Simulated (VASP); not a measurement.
Level of theory: PBE GGA, VASP's PBE PAW potentials (set 64) (plane waves; VASP).

The input files of a VASP run:

POSCAR:
```
V
1
   -1.5524600000     1.5365920000     1.5171490000
    1.5524600000    -1.5365920000     1.5171490000
    1.5524600000     1.5365920000    -1.5171490000
V
1
Direct
  0.0000000000   0.0000000000   0.0000000000
```

**INCAR**
```
SYSTEM=V
PREC=Accurate; ENCUT=400; LREAL=.FALSE.
LASPH=.TRUE.
EDIFF=1E-6; NELM=100; ALGO=VeryFast
LMAXMIX=4
ISMEAR=1; SIGMA=0.1
GGA=PE
ISIF=2
LWAVE=.FALSE.; LCHARG=.FALSE.
```

KPOINTS:
```
kpoints
0
G
 15 15 15
```

POTCAR, in this order: V_sv (PBE.64 set). Program: vasp_std.

The resulting files:

**OSZICAR**
```
       N       E                     dE             d eps       ncg     rms          rms(c)
RMM:   1     0.926820341506E+02    0.92682E+02   -0.47131E+03  5120   0.100E+03
RMM:   2    -0.246107602337E+02   -0.11729E+03   -0.14620E+03  5120   0.362E+02
RMM:   3    -0.699344729231E+01    0.17617E+02   -0.12084E+02  5120   0.144E+02
RMM:   4    -0.966958918162E+01   -0.26761E+01   -0.15934E+01  5120   0.576E+01
RMM:   5    -0.102954622470E+02   -0.62587E+00   -0.39948E+00  5120   0.281E+01
RMM:   6    -0.104346221732E+02   -0.13916E+00   -0.10715E+00  5120   0.140E+01
RMM:   7    -0.104661554304E+02   -0.31533E-01   -0.28798E-01  5120   0.712E+00
RMM:   8    -0.104737628777E+02   -0.76074E-02   -0.73984E-02  5120   0.367E+00
RMM:   9    -0.104766120909E+02   -0.28492E-02   -0.27353E-02 12603   0.193E+00
RMM:  10    -0.104769008654E+02   -0.28877E-03   -0.24009E-03 11935   0.532E-01
RMM:  11    -0.104769168573E+02   -0.15992E-04   -0.17298E-04 11199   0.177E-01
RMM:  12    -0.104769200473E+02   -0.31901E-05   -0.33760E-05 11088   0.705E-02    0.166E+01
RMM:  13    -0.897929747898E+01    0.14976E+01   -0.65783E+00 20480   0.321E+01    0.135E+00
RMM:  14    -0.896172934474E+01    0.17568E-01   -0.36989E-02 20431   0.265E+00    0.825E-01
RMM:  15    -0.895281477105E+01    0.89146E-02   -0.68675E-03 20158   0.129E+00    0.833E-02
RMM:  16    -0.895288085204E+01   -0.66081E-04   -0.59331E-05 11883   0.114E-01    0.309E-02
RMM:  17    -0.895288727655E+01   -0.64245E-05   -0.12606E-05 10392   0.515E-02    0.577E-03
RMM:  18    -0.895288712451E+01    0.15204E-06   -0.25900E-06  6632   0.287E-02
   1 F= -.89528871E+01 E0= -.89530764E+01  d E =0.567693E-03
```

OUTCAR:
```
------------------------ aborting loop because EDIFF is reached ----------------------------------------
  FORCE on cell =-STRESS in cart. coord.  units (eV):
  Direction    XX          YY          ZZ          XY          YZ          ZX
  --------------------------------------------------------------------------------------
  Total       -1.2980710     -1.1818528     -1.0599009      0.0000000      0.0000000      0.0000000
  in kB     -143.6619742   -130.7997010   -117.3028628      0.0000000      0.0000000      0.0000000
  external PRESSURE =    -130.5881794 kB  Pullay stress =       0.0000000 kB
  volume of cell :       14.48
      direct lattice vectors                 reciprocal lattice vectors
    -1.552460000  1.536592000  1.517149000     0.000000000  0.325395421  0.329565521
     1.552460000 -1.536592000  1.517149000     0.322069490  0.000000000  0.329565521
     1.552460000  1.536592000 -1.517149000     0.322069490  0.325395421  0.000000000
 POSITION                                       TOTAL-FORCE (eV/Angst)
 -----------------------------------------------------------------------------------
      0.00000      0.00000      0.00000         0.000000      0.000000      0.000000
 -----------------------------------------------------------------------------------
    total drift:                                0.000000      0.000000      0.000000
  FREE ENERGIE OF THE ION-ELECTRON SYSTEM (eV)
  ---------------------------------------------------
  free  energy   TOTEN  =        -8.9528871245 eV

  energy  without entropy=       -8.9534548178  energy(sigma->0) =       -8.95307636
```
(Selected blocks of OUTCAR.)

The compound is V in the bcc structure. The cell was not relaxed at this level, and it is strained from cubic to body-centred orthorhombic, so the three normal stresses differ. The run is one of a series of settings (ALGO = VeryFast against the base run), some of them coarse on purpose. The run is not spin-polarised, so no magnetic state was tried.
